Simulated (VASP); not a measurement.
# Ti5B7N12 in VASP: further runs, part 2 of 4

VASP 6.6.1.

### 3 Single point, PBE

Contents of INCAR:

```
PREC     = Accurate       # precision mode
ENCUT    = 520            # plane-wave cutoff, eV
EDIFF    = 1E-6           # SCF threshold, eV
ISMEAR   = -1             # smearing method
SIGMA    = 0.1379         # smearing width, eV
LREAL    = False          # projectors in reciprocal space
LASPH    = True           # aspherical terms in the spheres
NELM     = 120            # most SCF steps
ALGO     = Normal         # electronic algorithm
ISIF     = 2              # what is computed and relaxed
LWAVE    = False          # write WAVECAR
LCHARG   = True           # write CHGCAR
GGA      = PE             # functional
LELF     = True           # ELF
LVHAR    = True         
NBANDS   = 88             # bands
ISYM     = 0            
GGA_COMPAT= False
```

Contents of KPOINTS:

```
Automatic mesh
0
Gamma
  1 1 1
  0.25 0.25 0.25
```

Contents of POSCAR:

```
Ti5B7N12
1.0
    6.0637790000     -0.1437410000      0.1403350000
   -0.1437410000      6.1871700000     -0.0470690000
    0.1403350000     -0.0470690000      6.1640550000
Ti N B
5 12 7
Direct
    0.2147632132      0.3160881816      0.3485528859
    0.6521787437      0.2895581406      0.4979841530
    0.4923964936      0.7723131207      0.4099514921
    0.2390301328      0.5908751704      0.8199600117
    0.6120688994      0.4206979215      0.0636334591
    0.8269658848      0.7847024483      0.5757832956
    0.5775968977      0.7570283462      0.0803653612
    0.2859339722      0.3605570397      0.0096085313
    0.5570401054      0.5214073133      0.6800906056
    0.4192973886      0.0977434448      0.3786798767
    0.8851625204      0.4808524176      0.8500182039
    0.3034634193      0.9298352991      0.8640492142
    0.7111029636      0.0744480243      0.9538747723
    0.8508706892      0.4723863713      0.2739336064
    0.1907239586      0.6121103616      0.4972702508
    0.9658387265      0.1892917802      0.5745352365
    0.9776078187      0.8849556513      0.2471845862
    0.7657413722      0.6117863718      0.7238916358
    0.9751247646      0.6589616233      0.3759199960
    0.8251824995      0.8923132320      0.0741061372
    0.9299490647      0.9798795882      0.4702836932
    0.2291842042      0.1505451336      0.9075223118
    0.9634416325      0.2187023950      0.8224061144
    0.5107948249      0.9267726548      0.9485395361
```

Potentials or basis: VASP PAW PBE potentials, release 64 (Ti_sv, N, B).

Run with:

```
$ cat potpaw_PBE.64/Ti_sv/POTCAR potpaw_PBE.64/N/POTCAR potpaw_PBE.64/B/POTCAR > POTCAR
$ mpirun -np 1 vasp_std > vasp.out
```

OUTCAR:

```text
PREC = Accurate
   ENCUT = 520
   EDIFF = 1E-6
   ISMEAR = -1
   LREAL = False
   LASPH = True
   NELM = 120
   ISIF = 2
   GGA = PE
   ISYM = 0

 ion  position               nearest neighbor table
   1  0.215  0.316  0.349-  10 1.89  15 2.04   8 2.13  16 2.14   2 2.86
   2  0.652  0.290  0.498-   9 1.90  10 1.96  14 2.10  16 2.11  18 2.50   5 2.84   1 2.86
   3  0.492  0.772  0.410-   7 2.08  15 2.09  10 2.10   6 2.31
   4  0.239  0.591  0.820-   8 1.90  15 2.03  12 2.13   9 2.14  11 2.22
   5  0.612  0.421  0.064-  14 2.00   8 2.04  11 2.09   7 2.10  13 2.33  18 2.54   2 2.84
   6  0.827  0.785  0.576-  18 1.44  21 1.48  19 1.69   3 2.31
   7  0.578  0.757  0.080-  24 1.42  20 1.68   3 2.08   5 2.10
   8  0.286  0.361  0.010-  22 1.47   4 1.90   5 2.04   1 2.13
   9  0.557  0.521  0.680-  18 1.40   2 1.90   4 2.14
  10  0.419  0.098  0.379-   1 1.89   2 1.96   3 2.10
  11  0.885  0.481  0.850-  18 1.38  23 1.72   5 2.09   4 2.22
  12  0.303  0.930  0.864-  24 1.38  22 1.48   4 2.13
  13  0.711  0.074  0.954-  24 1.49  20 1.56  23 1.89   5 2.33
  14  0.851  0.472  0.274-  19 1.50   5 2.00   2 2.10
  15  0.191  0.612  0.497-  19 1.58   4 2.03   1 2.04   3 2.09
  16  0.966  0.189  0.575-  21 1.45  23 1.54   2 2.11   1 2.14
  17  0.978  0.885  0.247-  20 1.45  21 1.51  19 1.62
  18  0.766  0.612  0.724-  11 1.38   9 1.40   6 1.44   2 2.50   5 2.54
  19  0.975  0.659  0.376-  14 1.50  15 1.58  17 1.62   6 1.69  21 2.09
  20  0.825  0.892  0.074-  17 1.45  13 1.56   7 1.68  24 2.11
  21  0.930  0.980  0.470-  16 1.45   6 1.48  17 1.51  19 2.09
  22  0.229  0.151  0.908-   8 1.47  12 1.48  23 1.79
  23  0.963  0.219  0.822-  16 1.54  11 1.72  22 1.79  13 1.89
  24  0.511  0.927  0.949-  12 1.38   7 1.42  13 1.49  20 2.11

IMPORTANT INFORMATION: All symmetrisations will be switched off!
NOSYMM: (Re-)initialisation of all symmetry stuff for point group C_1.

----------------------------------------------------------------------------------------

                                     Primitive cell

  volume of cell :     231.0000

  direct lattice vectors                    reciprocal lattice vectors
     6.063779000 -0.143741000  0.140335000     0.165090219  0.003807022 -0.003729484
    -0.143741000  6.187170000 -0.047069000     0.003807022  0.161721962  0.001148243
     0.140335000 -0.047069000  6.164055000    -0.003729484  0.001148243  0.162324545

  length of vectors
     6.067105665  6.189018466  6.165831935     0.165176217  0.161770841  0.162371443

  position of ions in fractional coordinates (direct lattice)
     0.214763213  0.316088182  0.348552886
     0.652178744  0.289558141  0.497984153
     0.492396494  0.772313121  0.409951492
     0.239030133  0.590875170  0.819960012
     0.612068899  0.420697922  0.063633459
     0.826965885  0.784702448  0.575783296
[... 16 lines left out ...]
     0.963441633  0.218702395  0.822406114
     0.510794825  0.926772655  0.948539536

  ion indices of the primitive-cell ions
   primitive index   ion index
                 1           1
                 2           2
                 3           3
                 4           4
                 5           5
                 6           6
[... 16 lines left out ...]
                23          23
                24          24

----------------------------------------------------------------------------------------

 KPOINTS: Automatic mesh

Automatic generation of k-mesh.
 Grid dimensions read from file:
 generate k-points for:    1    1    1

 Generating k-lattice:

  Cartesian coordinates                     Fractional coordinates (reciprocal lattice)
     0.165090219  0.003807022 -0.003729484     1.000000000 -0.000000000  0.000000000
     0.003807022  0.161721962  0.001148243    -0.000000000  1.000000000 -0.000000000
    -0.003729484  0.001148243  0.162324545     0.000000000 -0.000000000  1.000000000

  Length of vectors
     0.165176217  0.161770841  0.162371443

  Shift w.r.t. Gamma in fractional coordinates (k-lattice)
     0.250000000  0.250000000  0.250000000

 Subroutine IBZKPT returns following result:
 ===========================================

 Found      1 irreducible k-points:

 Following reciprocal coordinates:
            Coordinates               Weight
  0.250000  0.250000  0.250000      2.000000
   k-points           NKPTS =      1   k-points in BZ     NKDIM =      1   number of bands    NBANDS=     88
   number of dos      NEDOS =    301   number of ions     NIONS =     24
   total plane-waves  NPLWV = 110592
   dimension x,y,z NGX =    48 NGY =   48 NGZ =   48
   dimension x,y,z NGXF=    96 NGYF=   96 NGZF=   96
   ions per type =               5  12   7
   NGX,Y,Z   is equivalent  to a cutoff of  13.15, 12.89, 12.94 a.u.
   NGXF,Y,Z  is equivalent  to a cutoff of  26.31, 25.79, 25.88 a.u.
 SYSTEM =  unknown system
   PREC   = accura    normal or accurate (medium, high low for compatibility)
   ISTART =      0    job   : 0-new  1-cont  2-samecut
   ICHARG =      2    charge: 1-file 2-atom 10-const
   ISPIN  =      1    spin polarized calculation?
   LNONCOLLINEAR =      F non collinear calculations
   LSORBIT =      F    spin-orbit coupling
   LASPH  =      T    aspherical Exc in radial PAW
   ENCUT  =  520.0 eV  38.22 Ry    6.18 a.u.  11.28 11.51 11.46*2*pi/ulx,y,z
   NELM   =    120;   NELMIN=  2; NELMDL= -5     # of ELM steps
   EDIFF  = 0.1E-05   stopping-criterion for ELM
   LREAL  =      F    real-space projection
   EDIFFG = 0.1E-04   stopping-criterion for IOM
   NSW    =      0    number of steps for IOM
   IBRION =     -1    ionic relax: 0-MD 1-quasi-New 2-CG
   NFREE  =      0    steps in history (QN), initial steepest desc. (CG)
   ISIF   =      2    stress and relaxation
   ISYM   =      0    0-nonsym 1-usesym 2-fastsym
   POTIM  = 0.5000    time-step for ionic-motion
   TEBEG  =    0.0;   TEEND  =   0.0 temperature during run
   PSTRESS=    0.0 pullay stress
   NELECT =     141.0000    total number of electrons
   NUPDOWN=      -1.0000    fix difference up-down
   EMIN   =  10.00;   EMAX   =-10.00  energy-range for DOS
   EFERMI =   0.00;   METHOD = LEGACY
   ISMEAR =    -1;   SIGMA  =   0.14  broadening in eV -4-tet -1-fermi 0-gaus
   EFERMI_NEDOS =   21; number of points for ismear=-14 and -15
   IALGO  =     38    algorithm
   IMIX   =      4    mixing-type and parameters
     AMIX     =   0.40;   BMIX     =  1.00
     AMIX_MAG =   1.60;   BMIX_MAG =  1.00
  volume/ion in A,a.u.               =       9.63        64.95
  Fermi-wavevector in a.u.,A,eV,Ry     =   1.388707  2.624275 26.238922  1.928506
  Thomas-Fermi vector in A             =   2.512807
   LORBIT       =      0    0 simple, 1 ext, 2 COOP (PROOUT), +10 PAW based schemes
   GGA     = PE    functional components
   LHFCALC =     F    Hartree Fock is set to
   AEXX    =    0.0000 exact exchange contribution
   IVDW    =     0    specifies the selected vdW correction
   LEPSILON=     F    determine dielectric tensor
   LRPA    =     F    only Hartree local field effects (RPA)
 non-spin polarized calculation
  energy-cutoff  :      520.00
  volume of cell :      231.00
 maximum number of plane-waves:      6222
 NGX is ok and might be reduce to    48
   NGX = 23   NGY = 23   NGZ = 23

 number of electron     140.9999995 magnetization

 Free energy of the ion-electron system (eV)
  ---------------------------------------------------
  ext. energy  EPLUGINS =         0.00000000
  ---------------------------------------------------
  free energy    TOTEN  =      -202.60512333 eV

  energy without entropy =     -202.26914120  energy(sigma->0) =     -202.43713226

 E-fermi :   6.8467     XC(G=0): -11.3032

 val. band max:        6.4681536023   @ k =   0.2500   0.2500   0.2500
 cond. band min:       6.8483325620   @ k =   0.2500   0.2500   0.2500
 fundamental gap:      0.3801789597
 Fermi energy:         6.8467090069

 k-point     1 :       0.2500    0.2500    0.2500
  band No.  band energies     occupation
      1     -51.2042      2.00000
      2     -51.1844      2.00000
      3     -50.8976      2.00000
      4     -50.7802      2.00000
      5     -50.5982      2.00000
      6     -27.5666      2.00000
[... 74 lines left out ...]
     81       8.6154      0.00001
     82       8.6991      0.00000
 [bands above 82 left out]

------------------------ aborting loop because EDIFF is reached ----------------------------------------

  FORCE on cell =-STRESS in cart. coord.  units (eV):
  Direction    XX          YY          ZZ          XY          YZ          ZX
  --------------------------------------------------------------------------------------
  -------------------------------------------------------------------------------------
  Total       -2.5765786    -11.5452940      3.6251324     -0.9775770     -1.3583982      1.6927030
  in kB      -17.8707180    -80.0762262     25.1433116     -6.7803102     -9.4216228     11.7403043
  external PRESSURE =     -24.2678776 kB  Pullay stress =       0.0000000 kB

 VOLUME and BASIS-vectors are now :
 -----------------------------------------------------------------------------
  energy-cutoff  :      520.00
  volume of cell :      231.00
      direct lattice vectors                 reciprocal lattice vectors
     6.063779000 -0.143741000  0.140335000     0.165090219  0.003807022 -0.003729484
    -0.143741000  6.187170000 -0.047069000     0.003807022  0.161721962  0.001148243
     0.140335000 -0.047069000  6.164055000    -0.003729484  0.001148243  0.162324545

 POSITION                                       TOTAL-FORCE (eV/Angst)
 -----------------------------------------------------------------------------------
      1.30576      1.90841      2.16376        -1.667857      0.540463     -0.778553
      3.98293      1.67436      3.14750         1.015529      0.102544     -0.665601
      2.93230      4.68836      2.55971        -0.515435     -0.805532      0.720526
      1.47956      3.58289      5.06001        -0.415734      1.590563     -1.296722
      3.65991      2.51196      0.45833         1.907671     -0.241815     -0.433771
      4.98255      4.70912      3.62828         0.168269      1.049862     -0.654259
[... 16 lines left out ...]
      5.92607      1.17595      5.19427        -2.303905      0.678499     -1.269314
      3.09725      5.61603      5.87491         1.321099      0.531002      0.235766
 -----------------------------------------------------------------------------------
    total drift:                               -0.000262     -0.000112     -0.000231

  FREE ENERGIE OF THE ION-ELECTRON SYSTEM (eV)
  ---------------------------------------------------
  free  energy   TOTEN  =      -202.6051233302 eV

  energy  without entropy=     -202.2691411971  energy(sigma->0) =     -202.43713226
```

Wall time 90 s (1 thread of Intel Xeon 8259CL, shared host); peak memory 0.31 GiB.

What came out:

| Property | Result |
| --- | --- |
| Free energy | -202.6051 eV |
| Pressure | -2.4 GPa |
| Largest force | 4.710 eV/Å |
| Band gap on the k mesh | zero (an odd number of electrons rules out a gap without spin polarisation) |

Forces in eV/Å, atoms in the order of the input:
```
Ti  -1.668  0.540 -0.779
Ti   1.016  0.103 -0.666
Ti  -0.515 -0.806  0.721
Ti  -0.416  1.591 -1.297
Ti   1.908 -0.242 -0.434
N    0.168  1.050 -0.654
N    1.919 -1.961  1.529
N    1.495 -1.198  1.886
N   -4.185  0.010 -0.224
N    1.408 -0.316  0.767
N    4.534 -0.997  0.792
N   -0.702  1.564 -0.270
N    3.004  0.340  0.114
N   -0.859 -1.253  1.189
N    0.594  0.256 -1.484
N   -0.027 -1.854 -0.954
N   -0.207  0.224 -1.038
B    0.868  0.618 -0.692
B   -0.605  0.457  0.533
B   -3.100  1.799  1.367
B   -0.452 -0.734  1.267
B   -3.197 -0.401 -0.639
B   -2.304  0.678 -1.269
B    1.321  0.531  0.236
```

Caveat: the k points lie up to 1.04 Å⁻¹ apart, too coarse for converged energies and pressures of a metal; the atoms stand as in a frame of molecular dynamics.

### 4 Single point, PBE

Contents of INCAR:

```
SYSTEM = Ti5B7N12
PREC = Accurate
ENCUT = 520
EDIFF = 1E-6
ISMEAR = -1
SIGMA = 0.1379
LREAL = .FALSE.
LASPH = .TRUE.
NELM = 120
ALGO = Normal
ISIF = 2
LWAVE = .FALSE.
LCHARG = .FALSE.
GGA = PE
NBANDS = 88
ISYM = 0
GGA_COMPAT = .FALSE.
```

KPOINTS is that of step 3.

Contents of POSCAR:

```
Ti5B7N12
1.0
    6.0637790000     -0.1437410000      0.1403350000
   -0.1437410000      6.1871700000     -0.0470690000
    0.1403350000     -0.0470690000      6.1640550000
Ti N B
5 12 7
Direct
    0.2159652299      0.3102349716      0.3397873590
    0.6717070140      0.3208478429      0.4917740000
    0.5070172725      0.8041231294      0.4131027388
    0.2602047804      0.6474632216      0.7729912547
    0.6486122782      0.4242342045      0.0671559997
    0.8398295199      0.8000376528      0.5808287721
    0.6081168189      0.7696631319      0.1213393132
    0.2972435997      0.3523636891      0.0323982713
    0.5433331008      0.5896090360      0.6653019250
    0.4598003192      0.1277244867      0.3958009437
    0.9187382965      0.4726707972      0.8216281333
    0.3514966683      0.9559124832      0.8806976186
    0.7481040466      0.1058589818      0.9474875703
    0.9077401784      0.4405122262      0.2818957248
    0.2044503772      0.6345257233      0.4591688341
    0.9912048636      0.1771835342      0.5588363694
    1.0299525166      0.9003882910      0.2199328186
    0.8082939152      0.6287997593      0.7172668072
    1.0218405754      0.6517856207      0.3271378825
    0.8396624524      0.9222602928      0.0926787382
    0.9136914363      0.9800606909      0.4639823280
    0.2326886939      0.1656357207      0.8825013631
    0.9804255366      0.2539086976      0.7815107443
    0.5658661599      0.9403637650      0.9557736189
```

Potentials or basis: VASP PAW PBE potentials, release 64 (Ti_sv, N, B).

Run with:

```
$ cat potpaw_PBE.64/Ti_sv/POTCAR potpaw_PBE.64/N/POTCAR potpaw_PBE.64/B/POTCAR > POTCAR
$ mpirun -np 1 vasp_std > vasp.out
```

OUTCAR:

```text
SYSTEM = Ti5B7N12
   PREC = Accurate
   ENCUT = 520
   EDIFF = 1E-6
   ISMEAR = -1
   LREAL = .FALSE.
   LASPH = .TRUE.
   NELM = 120
   ISIF = 2
   GGA = PE
   ISYM = 0

 ion  position               nearest neighbor table
   1  0.216  0.310  0.340-  10 1.95   8 1.95  16 2.03  14 2.12  15 2.13  19 2.47
   2  0.672  0.321  0.492-  10 1.83  14 2.01   9 2.12  16 2.23  18 2.48   5 2.72
   3  0.507  0.804  0.413-   7 1.89  10 2.04  15 2.08   9 2.09   6 2.31   4 2.78
   4  0.260  0.647  0.773-   9 1.86  15 1.98  12 2.07  11 2.30   3 2.78
   5  0.649  0.424  0.067-  14 2.10   8 2.18   7 2.18  11 2.19  13 2.19   2 2.72
   6  0.840  0.800  0.581-  18 1.36  21 1.38   3 2.31
   7  0.608  0.770  0.121-  24 1.52  20 1.66   3 1.89   5 2.18
   8  0.297  0.352  0.032-  22 1.52   1 1.95   5 2.18
   9  0.543  0.590  0.665-  18 1.66   4 1.86   3 2.09   2 2.12
  10  0.460  0.128  0.396-   2 1.83   1 1.95   3 2.04
  11  0.919  0.473  0.822-  18 1.38  23 1.44   5 2.19   4 2.30
  12  0.351  0.956  0.881-  24 1.41  22 1.51   4 2.07
  13  0.748  0.106  0.947-  24 1.47  20 1.59  23 1.91   5 2.19
  14  0.908  0.441  0.282-  19 1.48   2 2.01   5 2.10   1 2.12
  15  0.204  0.635  0.459-  19 1.41   4 1.98   3 2.08   1 2.13
[... 185 lines left out ...]
      2     -51.0781      2.00000
      3     -50.9562      2.00000
      4     -50.7941      2.00000
      5     -50.4528      2.00000
      6     -27.5940      2.00000
[... 74 lines left out ...]
     81       8.5556      0.00003
     82       8.6565      0.00001
 [bands above 82 left out]

------------------------ aborting loop because EDIFF is reached ----------------------------------------

  FORCE on cell =-STRESS in cart. coord.  units (eV):
  Direction    XX          YY          ZZ          XY          YZ          ZX
  --------------------------------------------------------------------------------------
  -------------------------------------------------------------------------------------
  Total        2.2893997    -11.4972429     10.9476070      0.5746183     -0.4720429     -0.6908942
  in kB       15.8788930    -79.7429515     75.9307689      3.9854564     -3.2740104     -4.7919264
  external PRESSURE =       4.0222368 kB  Pullay stress =       0.0000000 kB

 VOLUME and BASIS-vectors are now :
 -----------------------------------------------------------------------------
  energy-cutoff  :      520.00
  volume of cell :      231.00
      direct lattice vectors                 reciprocal lattice vectors
     6.063779000 -0.143741000  0.140335000     0.165090219  0.003807022 -0.003729484
    -0.143741000  6.187170000 -0.047069000     0.003807022  0.161721962  0.001148243
     0.140335000 -0.047069000  6.164055000    -0.003729484  0.001148243  0.162324545

 POSITION                                       TOTAL-FORCE (eV/Angst)
 -----------------------------------------------------------------------------------
      1.31266      1.87244      2.11017         0.229031      1.192838     -1.149512
      4.09598      1.86544      3.11048         1.001238      0.990183      1.315384
      3.01683      4.88292      2.57969        -0.485481      0.435872      1.324177
      1.59323      3.93218      4.77080        -0.717850     -0.665582      1.558252
      3.88149      2.52842      0.48501        -0.344679     -0.119350      0.144809
      5.05905      4.80191      3.66046        -0.021704      1.195764     -1.046626
[... 16 lines left out ...]
      6.01826      1.39326      4.94291         0.657818     -3.118197      0.885470
      3.43025      5.69186      5.92659        -1.316609      0.979722      0.469942
 -----------------------------------------------------------------------------------
    total drift:                                0.000005      0.000511      0.000487

  FREE ENERGIE OF THE ION-ELECTRON SYSTEM (eV)
  ---------------------------------------------------
  free  energy   TOTEN  =      -201.8418852866 eV

  energy  without entropy=     -201.4700105344  energy(sigma->0) =     -201.65594791
```

It took 90 s on 1 thread of Intel Xeon 8259CL, shared host; peak memory 0.31 GiB.

What came out:

```
Free energy            : -201.8419 eV
Pressure               : 0.4 GPa
Largest force          : 3.784 eV/Å
Band gap on the k mesh : zero (an odd number of electrons rules out a gap without spin polarisation)
```

Forces on the atoms (eV/Å):
```
Ti   0.229  1.193 -1.150
Ti   1.001  0.990  1.315
Ti  -0.485  0.436  1.324
Ti  -0.718 -0.666  1.558
Ti  -0.345 -0.119  0.145
N   -0.022  1.196 -1.047
N    2.821  0.492 -2.473
N    2.003 -0.145 -1.568
N    1.645 -2.710  1.038
N    0.170 -1.187  0.235
N    0.629  2.819  0.236
N   -1.851  0.674 -1.852
N    1.571 -2.351  1.449
N   -1.774  1.654 -1.368
N    2.282 -0.584  0.433
N   -1.534 -1.002 -1.264
N   -2.519 -0.796  1.111
B   -3.290 -0.374 -0.901
B   -0.892  1.133 -0.540
B   -1.145  1.386  0.471
B    2.414 -0.222 -0.348
B    0.468  0.322  1.837
B    0.658 -3.118  0.885
B   -1.317  0.980  0.470
```

Caveat: the k points lie up to 1.04 Å⁻¹ apart, too coarse for converged energies and pressures of a metal; the atoms stand as in a frame of molecular dynamics.

(Part 2 of 4 ends here.)
